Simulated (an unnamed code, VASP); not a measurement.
# AlP in two plane-wave programs, part 2 of 2

One calculation is typed for both programs; each brings its own data sets. How far apart do they land? The cell is generated by rule, not measured, and may not be a known phase. The cell is taken from a series of runs on this material, whose earlier steps may have relaxed, scaled, displaced or heated it; both programs get it as it stands.

VASP 6.6.1 and the unnamed code.

So far: The starting structure; VASP: zone-centre phonons, PBE.

### Step 2. VASP: zone-centre phonons, PBE (continued)

Level of this step: PBE; plane waves and PAW (Al, P); invented cell (VASP).

Numbers of over 12 decimals in the logs are rounded to 6 here.

OUTCAR, selected parts (step 2):

```text
ion  position               nearest neighbor table
   1  0.250  0.250  0.000-   5 2.47   6 2.47   7 2.47   8 2.47   5 3.12   8 3.12   6 3.12   7 3.12
                             2 3.27   2 3.27
   2  0.750  0.750  0.000-   5 2.47   6 2.47   7 2.47   8 2.47   5 3.12   8 3.12   6 3.12   7 3.12
                             1 3.27   1 3.27
   3  0.500  0.000  0.000-   5 2.52   6 2.52   7 2.52   8 2.52   4 3.27   4 3.27
   4  0.000  0.500  0.000-   5 2.52   6 2.52   7 2.52   8 2.52   3 3.27   3 3.27
   5  0.878  0.122  0.719-   1 2.47   2 2.47   3 2.52   4 2.52   1 3.12   2 3.12
   6  0.378  0.622  0.281-   1 2.47   2 2.47   3 2.52   4 2.52   1 3.12   2 3.12
   7  0.122  0.878  0.281-   1 2.47   2 2.47   3 2.52   4 2.52   1 3.12   2 3.12
   8  0.622  0.378  0.719-   1 2.47   2 2.47   3 2.52   4 2.52   1 3.12   2 3.12

  LATTYP: Found a base centered orthorhombic cell.
 ALAT       =     6.5456887564
 B/A-ratio  =     2.0712672092
 C/A-ratio  =     0.4420821567

 Subroutine GETGRP returns: Found  8 space group operations
 (whereof  4 operations were pure point group operations)

The static configuration has the point symmetry C_2h.
 The point group associated with its full space group is D_2h.

 Found     91 irreducible k-points:

   k-points           NKPTS =     91   k-points in BZ     NKDIM =     91   number of bands    NBANDS=     24

   dimension x,y,z NGX =    56 NGY =   56 NGZ =   24
   dimension x,y,z NGXF=   112 NGYF=  112 NGZF=   48

   ENCUT  =  500.0 eV  36.75 Ry    6.06 a.u.  13.72 13.72  5.28*2*pi/ulx,y,z

   NELECT =      32.0000    total number of electrons

 k-points in reciprocal lattice and weights: Automatic mesh
   0.00000000  0.00000000  0.00000000       0.002
   0.16666667  0.00000000  0.00000000       0.009
   0.33333333 -0.00000000  0.00000000       0.009
   0.50000000 -0.00000000  0.00000000       0.005
   0.16666667  0.16666667  0.00000000       0.005
   0.33333333  0.16666667  0.00000000       0.009
   0.50000000  0.16666667  0.00000000       0.009
  -0.33333333  0.16666667  0.00000000       0.009
  -0.16666667  0.16666667  0.00000000       0.005
[...]
-----------------------------------------------------------------------------------
    total drift:                                0.000000      0.000000     -0.000000

 Eigenvectors and eigenvalues of the dynamical matrix
 ----------------------------------------------------

   1 f  =   10.851357 THz    68.181088 2PiTHz  361.962314 cm-1    44.877587 meV
             X         Y         Z           dx          dy          dz
      1.636422  0.000000  0.000000    -0.000000    0.564037    0.000000
      4.909267  0.000000  0.000000     0.000000    0.564037    0.000000
      1.636422 -3.389468  0.000000    -0.000000   -0.358545    0.000000
      1.636422  3.389468  0.000000     0.000000   -0.358545    0.000000
      3.272844 -5.119636  2.080270    -0.000000   -0.095932    0.132101
      3.272844  1.659299  0.813462     0.000000   -0.095932   -0.132101
      3.272844  5.119636  0.813462     0.000000   -0.095932    0.132101
      3.272844 -1.659299  2.080270    -0.000000   -0.095932   -0.132101

   2 f  =   10.441378 THz    65.605114 2PiTHz  348.286887 cm-1    43.182051 meV
             X         Y         Z           dx          dy          dz
      1.636422  0.000000  0.000000     0.529980    0.000000   -0.000000
      4.909267  0.000000  0.000000    -0.529980    0.000000   -0.000000
      1.636422 -3.389468  0.000000    -0.000000   -0.000000    0.000000
      1.636422  3.389468  0.000000     0.000000   -0.000000    0.000000
      3.272844 -5.119636  2.080270    -0.000000    0.322030   -0.076532
      3.272844  1.659299  0.813462     0.000000   -0.322030   -0.076532
      3.272844  5.119636  0.813462     0.000000   -0.322030    0.076532
      3.272844 -1.659299  2.080270    -0.000000    0.322030    0.076532

   3 f  =   10.040043 THz    63.083448 2PiTHz  334.899771 cm-1    41.522261 meV
             X         Y         Z           dx          dy          dz
      1.636422  0.000000  0.000000     0.000000    0.463002   -0.000000
      4.909267  0.000000  0.000000     0.000000   -0.463002   -0.000000
      1.636422 -3.389468  0.000000    -0.000000   -0.000000    0.000000
      1.636422  3.389468  0.000000     0.000000    0.000000    0.000000
      3.272844 -5.119636  2.080270     0.377908   -0.000000   -0.000000
      3.272844  1.659299  0.813462    -0.377908   -0.000000   -0.000000
      3.272844  5.119636  0.813462    -0.377908   -0.000000    0.000000
      3.272844 -1.659299  2.080270     0.377908    0.000000    0.000000

   4 f  =    9.827654 THz    61.748972 2PiTHz  327.815257 cm-1    40.643894 meV
             X         Y         Z           dx          dy          dz
      1.636422  0.000000  0.000000    -0.000000   -0.000000   -0.112950
      4.909267  0.000000  0.000000     0.000000    0.000000   -0.112950
      1.636422 -3.389468  0.000000    -0.420010    0.000000    0.180249
      1.636422  3.389468  0.000000     0.420010   -0.000000    0.180249
      3.272844 -5.119636  2.080270    -0.000000   -0.371755   -0.031146
      3.272844  1.659299  0.813462     0.000000    0.371755   -0.031146
      3.272844  5.119636  0.813462     0.000000   -0.371755   -0.031146
      3.272844 -1.659299  2.080270    -0.000000    0.371755   -0.031146

   5 f  =    9.349771 THz    58.746345 2PiTHz  311.874796 cm-1    38.667529 meV
             X         Y         Z           dx          dy          dz
      1.636422  0.000000  0.000000    -0.000000   -0.000000    0.000000
      4.909267  0.000000  0.000000    -0.000000    0.000000    0.000000
      1.636422 -3.389468  0.000000     0.000000    0.386650    0.000000
      1.636422  3.389468  0.000000    -0.000000   -0.386650   -0.000000
      3.272844 -5.119636  2.080270     0.418630   -0.000000    0.000000
      3.272844  1.659299  0.813462    -0.418630   -0.000000   -0.000000
      3.272844  5.119636  0.813462     0.418630    0.000000   -0.000000
      3.272844 -1.659299  2.080270    -0.418630    0.000000   -0.000000

   6 f  =    8.785789 THz    55.202739 2PiTHz  293.062370 cm-1    36.335087 meV
             X         Y         Z           dx          dy          dz
      1.636422  0.000000  0.000000    -0.489264    0.000000    0.000000
      4.909267  0.000000  0.000000    -0.489264   -0.000000    0.000000
      1.636422 -3.389468  0.000000    -0.194799   -0.000000    0.136751
      1.636422  3.389468  0.000000    -0.194799    0.000000   -0.136751
      3.272844 -5.119636  2.080270     0.319353    0.000000    0.000000
      3.272844  1.659299  0.813462     0.319353    0.000000    0.000000
      3.272844  5.119636  0.813462     0.319353   -0.000000    0.000000
      3.272844 -1.659299  2.080270     0.319353   -0.000000   -0.000000

   7 f  =    8.601354 THz    54.043898 2PiTHz  286.910272 cm-1    35.572324 meV
             X         Y         Z           dx          dy          dz
      1.636422  0.000000  0.000000     0.000000   -0.211949    0.000000
      4.909267  0.000000  0.000000     0.000000   -0.211949    0.000000
      1.636422 -3.389468  0.000000    -0.000000   -0.489015   -0.000000
      1.636422  3.389468  0.000000     0.000000   -0.489015    0.000000
      3.272844 -5.119636  2.080270    -0.000000    0.327504    0.026683
      3.272844  1.659299  0.813462     0.000000    0.327504   -0.026683
      3.272844  5.119636  0.813462    -0.000000    0.327504    0.026683
      3.272844 -1.659299  2.080270     0.000000    0.327504   -0.026683

   8 f  =    8.351742 THz    52.475545 2PiTHz  278.584140 cm-1    34.540016 meV
             X         Y         Z           dx          dy          dz
      1.636422  0.000000  0.000000     0.000000   -0.000000    0.000000
      4.909267  0.000000  0.000000     0.000000   -0.000000    0.000000
      1.636422 -3.389468  0.000000    -0.000000   -0.000000    0.000000
      1.636422  3.389468  0.000000     0.000000   -0.000000    0.000000
      3.272844 -5.119636  2.080270    -0.000000    0.498922   -0.032809
      3.272844  1.659299  0.813462    -0.000000    0.498922    0.032809
      3.272844  5.119636  0.813462     0.000000   -0.498922    0.032809
      3.272844 -1.659299  2.080270    -0.000000   -0.498922   -0.032809

   9 f  =    7.489104 THz    47.055430 2PiTHz  249.809630 cm-1    30.972433 meV
             X         Y         Z           dx          dy          dz
      1.636422  0.000000  0.000000     0.000000   -0.000000    0.248181
      4.909267  0.000000  0.000000    -0.000000   -0.000000    0.248181
      1.636422 -3.389468  0.000000    -0.448436    0.000000    0.152367
      1.636422  3.389468  0.000000     0.448436    0.000000    0.152367
      3.272844 -5.119636  2.080270    -0.000000    0.268252   -0.187320
      3.272844  1.659299  0.813462    -0.000000   -0.268252   -0.187320
      3.272844  5.119636  0.813462     0.000000    0.268252   -0.187320
      3.272844 -1.659299  2.080270     0.000000   -0.268252   -0.187320

  10 f  =    7.141889 THz    44.873812 2PiTHz  238.227774 cm-1    29.536466 meV
             X         Y         Z           dx          dy          dz
      1.636422  0.000000  0.000000     0.375990    0.000000   -0.000000
      4.909267  0.000000  0.000000     0.375990    0.000000    0.000000
      1.636422 -3.389468  0.000000    -0.526164   -0.000000    0.268238
      1.636422  3.389468  0.000000    -0.526164    0.000000   -0.268238
      3.272844 -5.119636  2.080270     0.070110    0.000000   -0.000000
      3.272844  1.659299  0.813462     0.070110   -0.000000    0.000000
      3.272844  5.119636  0.813462     0.070110    0.000000   -0.000000
      3.272844 -1.659299  2.080270     0.070110   -0.000000   -0.000000

  11 f  =    6.762435 THz    42.489633 2PiTHz  225.570553 cm-1    27.967172 meV
             X         Y         Z           dx          dy          dz
      1.636422  0.000000  0.000000    -0.410965   -0.000000    0.000000
      4.909267  0.000000  0.000000     0.410965    0.000000   -0.000000
      1.636422 -3.389468  0.000000     0.000000    0.000000   -0.000000
      1.636422  3.389468  0.000000     0.000000    0.000000   -0.000000
    [... 145 further lines ...]
      3.272844  5.119636  0.813462     0.097323   -0.000000   -0.000000
      3.272844 -1.659299  2.080270     0.097323   -0.000000   -0.000000

 ELASTIC MODULI CONTR FROM IONIC RELAXATION (kBar)
 Direction    XX          YY          ZZ          XY          YZ          ZX
 --------------------------------------------------------------------------------
 XX        -339.1444   -348.7886    -77.6807     -0.0000      0.0000      0.0000
 YY        -348.7886   -360.3384    -80.8777     -0.0000     -0.0000     -0.0000
 ZZ         -77.6807    -80.8777    -18.3911     -0.0000      0.0000      0.0000
 XY          -0.0000     -0.0000     -0.0000    -67.3033     -0.0000      0.0000
 YZ           0.0000      0.0000      0.0000     -0.0000   -541.0389      0.0000
 ZX          -0.0000     -0.0000     -0.0000      0.0000      0.0000   -170.4196
 --------------------------------------------------------------------------------
```

### Step 3. The unnamed code: zone-centre phonons, PBE

The unnamed code runs on its default PAW (the set named soft_2) files.

The same cell, functional, mesh and smearing now go to the unnamed code, which takes its cutoff from its data sets.

File input.yaml:

```yaml
crystal:
  lattice:
    - [3.2728443782, -6.7789352413, 0.0]
    - [3.2728443782, 6.7789352413, 0.0]
    - [0.0, 0.0, 2.8937322022]
  atoms:
    - { symbol: Al, position: [0.25, 0.25, 0.0] }
    - { symbol: Al, position: [0.75, 0.75, 0.0] }
    - { symbol: Al, position: [0.5, 0.0, 0.0] }
    - { symbol: Al, position: [0.0, 0.5, 0.0] }
    - { symbol: P, position: [0.8776135786, 0.1223864214, 0.7188882735] }
    - { symbol: P, position: [0.3776135786, 0.6223864214, 0.2811117265] }
    - { symbol: P, position: [0.1223864214, 0.8776135786, 0.2811117265] }
    - { symbol: P, position: [0.6223864214, 0.3776135786, 0.7188882735] }
kpoints:
  mp_grid: { grid: [6, 6, 12] }
hamiltonian:
  xc: pbe
scf:
  occupations: { method: methfessel_paxton, width: 0.15 }
output:
  eigenvalues: true
phonons:
  method: dfpt
```

Command:

```sh
dft run input.yaml --threads 4 --pin off --max-ram 7168MiB --backend cpu --events-out ev --progress --plain --runs-dir out
```

What it wrote:

```text
Engine: dft, aarch64-unknown-linux-gnu
Pseudopotentials: kind: paw
Pseudopotential: Al, paw, valence charge 3, recommended cutoff 420 eV (normal), Al.paw
Pseudopotential: P, paw, valence charge 5, recommended cutoff 420 eV (normal), P.paw
Functional definition: PBE
  parameter kappa = 0.804
  parameter beta = 0.066725
  exchange = pbe_x(kappa = kappa, mu = beta*pi^2/3)
  correlation = pbe_c(beta = beta)
Crystal: 8 atoms, lattice volume = 128.403 Å³
Basis set: ecut = 420 eV, 2501 PW (Γ), exchange–correlation on 108×108×40 points (8 copies of the dense FFT grid, shifted against one another)
Bands: 24, of which v1, the nominal top of the filled ones, is band 16 counted from 1 (15 counted from 0)
Symmetry: 8 space group operations
k-points: 220 of 432 (irreducible under 1 space group operation, time reversal used)
Non-local potential: Al, projectors of the file, l = 0: 2, l = 1: 2, l = 2: 1
Non-local potential: P, projectors of the file, l = 0: 2, l = 1: 2, l = 2: 2
PAW form: soft (Blöchl's): semilocal exchange-correlation on the pseudo side does not see the compensation charge
PAW one-centre angular grid: Al, 110 points (default); XC on 64 Gauss nodes
PAW one-centre angular grid: P, 110 points (default); XC on 64 Gauss nodes
Initial density: superposition of atomic densities (neutral atoms: chi_scale 0, normalization atom), corrected by the library's trained network
Initial wavefunctions: pseudopotential atomic-orbital guess
Functional: x = pbe(κ = 0.804, μ = 0.219515), c = pbe(β = 0.066725)
SCF iter   1: F=—  HF=-5173.308876 eV  |F-HF|=—  |Δ(HF+E_count)|=         —  Δρ=2.55e-3  dr2=8.78e-3  ethr=1.77e-3  ⟨swp⟩=8.1  Hψ=33336  notcnv=0
preconditioner: auto → Kerker (q_TF=auto, 2.164 Å⁻¹)  [metal: Δε(μ)=0.018 eV  Ē_g=8.187 eV  σ=0.150 eV  W_gap=0.10  n_scr=18 (ndim 8)  ℏωp=18.5 eV  f_vac=0.000  D(μ)=1.56/eV (n_scr^D=6)]
SCF iter   2: F=—  HF=-5173.308864 eV  |F-HF|=—  |Δ(HF+E_count)|=   1.22e-5  S|Δr|=    0.00e0  Δρ=1.51e-3  dr2=3.07e-3  ethr=2.74e-5  ⟨swp⟩=2.1  Hψ=9103  notcnv=0  defer=2
SCF iter   3: F=—  HF=-5173.308600 eV  |F-HF|=—  |Δ(HF+E_count)|=   2.65e-4  S|Δr|=    0.00e0  Δρ=2.09e-4  dr2=8.16e-5  ethr=9.58e-6  ⟨swp⟩=2.6  Hψ=8167  notcnv=0  defer=2
SCF iter   4: F=—  HF=-5173.308577 eV  |F-HF|=—  |Δ(HF+E_count)|=   2.26e-5  S|Δr|=    0.00e0  Δρ=6.89e-5  dr2=6.93e-6  ethr=2.55e-7  ⟨swp⟩=2.1  Hψ=7757  notcnv=0  defer=2
SCF iter   5: F=—  HF=-5173.308576 eV  |F-HF|=—  |Δ(HF+E_count)|=   1.20e-6  S|Δr|=    0.00e0  Δρ=1.53e-5  dr2=3.56e-7  ethr=2.17e-8  ⟨swp⟩=2.1  Hψ=8386  notcnv=0  defer=2
SCF iter   6: F=—  HF=-5173.308576 eV  |F-HF|=—  |Δ(HF+E_count)|=   1.33e-7  S|Δr|=    0.00e0  Δρ=2.57e-6  dr2=1.05e-8  ethr=1.11e-9  ⟨swp⟩=2.3  Hψ=8179  notcnv=0  defer=2
SCF iter   7: F=—  HF=-5173.308576 eV  |F-HF|=—  |Δ(HF+E_count)|=   2.16e-9  S|Δr|=    0.00e0  Δρ=4.90e-7  dr2=4.38e-10  ethr=3.27e-11  ⟨swp⟩=2.2  Hψ=8377  notcnv=0  defer=2
SCF iter   8: F=—  HF=-5173.308576 eV  |F-HF|=—  |Δ(HF+E_count)|=  6.82e-11  S|Δr|=    0.00e0  Δρ=8.36e-8  dr2=1.16e-11  ethr=1.37e-12  ⟨swp⟩=2.5  Hψ=8449  notcnv=0  defer=2
SCF iter   9: F=-5173.308576 eV  HF=-5173.308576 eV  |F-HF|=9.09e-13  |Δ(HF+E_count)|=  2.73e-12  S|Δr|=    0.00e0  Δρ=1.50e-8  dr2=3.16e-13  ethr=1.00e-12  ⟨swp⟩=10.7  Hψ=26549  notcnv=0
SCF 1 converged in 9 iterations: F = -5173.308576 eV  dr2 = 3.16e-13
  greatest PAW one-centre occupation: 0.802 electrons in one spin orbital (limit 2), on the P atom at site 7 (counted from 0), in its partial waves of l = 0
DFPT response loops at Γ: preconditioner auto → Kerker (q_TF=auto, 2.164 Å⁻¹) (partly filled bands, converged f_vac=0.000); β = 1.00, the filter's whole step (`scf.mixing.beta` (0.50) is not read by the response loops under this deck's `scf.mixing.preconditioner`; to damp them name `kerker` or `kerker_dos`, under which they read `scf.mixing.beta`, and type it under 1.00, their step now; both keys bind the ground state too); Broyden in place of MSR1
SCF converged after 9 iterations
Stability not checked: this state was not tested for a lower state beside it, because cold or Methfessel-Paxton smearing, or corrected tetrahedra, fill the levels in a way that the test cannot read (fill_not_monotonic; see scf.lower_state_search)
Free energy (F): -5173.308576 eV
Harris-Foulkes:  -5173.308576 eV  (|F-HF|=9.09e-13)
Internal energy: -5173.312044 eV  (E = F + TS)
E sigma→0 (E₀):  -5173.309443 eV
Entropy (-TS):   0.003468 eV (0.434 meV/atom)
Fermi energy:    8.921066 eV
Step filling:    the computed levels leave a gap of 0.0304 eV = 0.2 smearing widths at the electron count; against every level under it full and every level over it empty, smearing changes F+E_penalty+E_count by +1.642 meV and its σ→0 estimate by +0.775 meV
--- Per-component energies (eV) ---
  E_band       = 103.860862
  E_kinetic    = 374.253331
  E_local      = -140.511388  (includes V_loc(G=0)·N_el)
  E_nonlocal   = 175.486541
  E_hartree    = 50.112596
  E_xc         = -406.447951
  E_vxc        = -361.301571  (∫ρ·V_xc dr)
  E_paw        = -4146.155690  (= ΣΔE_a)
  E_vpaw       = -44.291252  (= ΣTr[D̂ρ^β])
  E_aug_tail   = 0.000004  (compensation charges beyond the density's cutoff)
  E_ewald      = -1080.049488
  E_smearing   = 0.003468  (= −TS)
  E_closure    = 0.000000  (closes the sum)
  Σ components = -5173.308576   (vs F -5173.308576, Δ=0.00e0)
--- Band table (eV; the first three rows and the last of 220) ---
  k-point 0: bands = [... 12 lower, 7.3669, 8.1810, 8.1956, 10.5671, 11.1586, 11.4528, 11.9332, 11.9605, ... 4 higher]
  k-point 1: bands = [... 12 lower, 7.4733, 8.2076, 8.2892, 9.2308, 10.4793, 11.0091, 11.0672, 11.3062, ... 4 higher]
  k-point 2: bands = [... 12 lower, 7.6325, 7.7734, 8.2439, 8.4393, 8.6643, 9.2326, 9.5099, 11.6116, ... 4 higher]
  k-point 219: bands = [... 12 lower, 5.7652, 6.2949, 6.4041, 6.4708, 8.0128, 8.3169, 8.9308, 8.9390, ... 4 higher]
--- Phonons (Γ-DFPT): 9 representative perturbations + reference, on 220 of 432 k-points (Σ response iterations 27) ---
  k mesh reduced under 1 symmetry operation, with k and −k counted as one. Each operation leaves every solved perturbation unchanged. A smaller set is not used because it would not reduce the number of displacements times k-points to solve
  ASR residual: 8.350e-5 → 0.000e0 eV/Å²; symmetrization residual: 1.415e-6 eV/Å²
  ASR residual per site (eV/Å²): 6.05e-5 6.05e-5 8.35e-5 8.35e-5 4.36e-6 4.36e-6 4.36e-6 4.36e-6
  Γ frequencies (cm⁻¹): -78.25 -48.39 -40.16 0.00 0.00 0.00 49.78 67.86 121.11 165.50 175.67 179.36 222.42 225.76 238.60 249.89 279.02 287.70 293.92 312.16 328.34 335.22 349.20 362.75
  non-analytic LO–TO correction: not included (Born effective charges unavailable; polar crystals: no LO–TO splitting at Γ)
```

It took 2.6 min on 4 threads of Arm Neoverse V2, shared host; peak memory 2.6 GiB.

### Step 4. Comparison

Known differences besides the potentials themselves: the cutoff is 420 eV in the unnamed code and 500 eV in VASP. Total energies have different zeros and are not compared.

Both answers:

```csv
quantity,unnamed code,VASP,difference
"optical mode 1 (imaginary, printed as negative) (cm⁻¹)",-78.2,-78.0,-0.2
"optical mode 2 (imaginary, printed as negative) (cm⁻¹)",-48.4,-47.9,-0.4
"optical mode 3 (imaginary, printed as negative) (cm⁻¹)",-40.2,-39.5,-0.6
optical mode 4 (cm⁻¹),49.8,51.9,-2.1
optical mode 5 (cm⁻¹),67.9,68.5,-0.98 %
optical mode 6 (cm⁻¹),121.1,121.4,-0.24 %
optical mode 7 (cm⁻¹),165.5,165.6,-0.05 %
optical mode 8 (cm⁻¹),175.7,175.5,+0.10 %
optical mode 9 (cm⁻¹),179.4,178.9,+0.28 %
optical mode 10 (cm⁻¹),222.4,221.7,+0.33 %
optical mode 11 (cm⁻¹),225.8,225.6,+0.08 %
optical mode 12 (cm⁻¹),238.6,238.2,+0.16 %
optical mode 13 (cm⁻¹),249.9,249.8,+0.03 %
optical mode 14 (cm⁻¹),279.0,278.6,+0.16 %
optical mode 15 (cm⁻¹),287.7,286.9,+0.28 %
optical mode 16 (cm⁻¹),293.9,293.1,+0.29 %
optical mode 17 (cm⁻¹),312.2,311.9,+0.09 %
optical mode 18 (cm⁻¹),328.3,327.8,+0.16 %
optical mode 19 (cm⁻¹),335.2,334.9,+0.10 %
optical mode 20 (cm⁻¹),349.2,348.3,+0.26 %
optical mode 21 (cm⁻¹),362.8,362.0,+0.22 %
```

Modes are paired by rising frequency, not by their patterns, so a pair may set unlike modes beside each other; they are those without the splitting of longitudinal modes.

### Step 5. Summary of results

```json
{
  "r.m.s. difference of the optical zone-centre modes, each program's sorted by frequency (zone-centre phonons, PBE)": "0.70 cm⁻¹",
  "difference in optical mode 5 (zone-centre phonons, PBE)": "-1.0 %"
}
```

**Reading.** The r.m.s. difference of the optical zone-centre modes, each program's sorted by frequency is 0.70 cm⁻¹ (zone-centre phonons, PBE). Among the rows given in per cent, the largest difference of the zone-centre phonons, PBE pair is in optical mode 5, -1.0 %. Such differences can come from data sets, numerical settings and the points named under the comparisons, not from the functional's error against experiment.

[Lines on the potential files, build, host, timing and source positions are cut from VASP's logs without a mark.]

[Logs are printed without paths, hosts, clocks, repeated set-up lines and the standing remarks that a program may print on its own settings, such as how far it seeks lower states.]

[Hosts, paths, dates, database ids (printed as entryN), source tags and the programs' standing remarks are cut or masked in the printed files.]

[VASP runs that did not converge can be left out without a line of their own.]
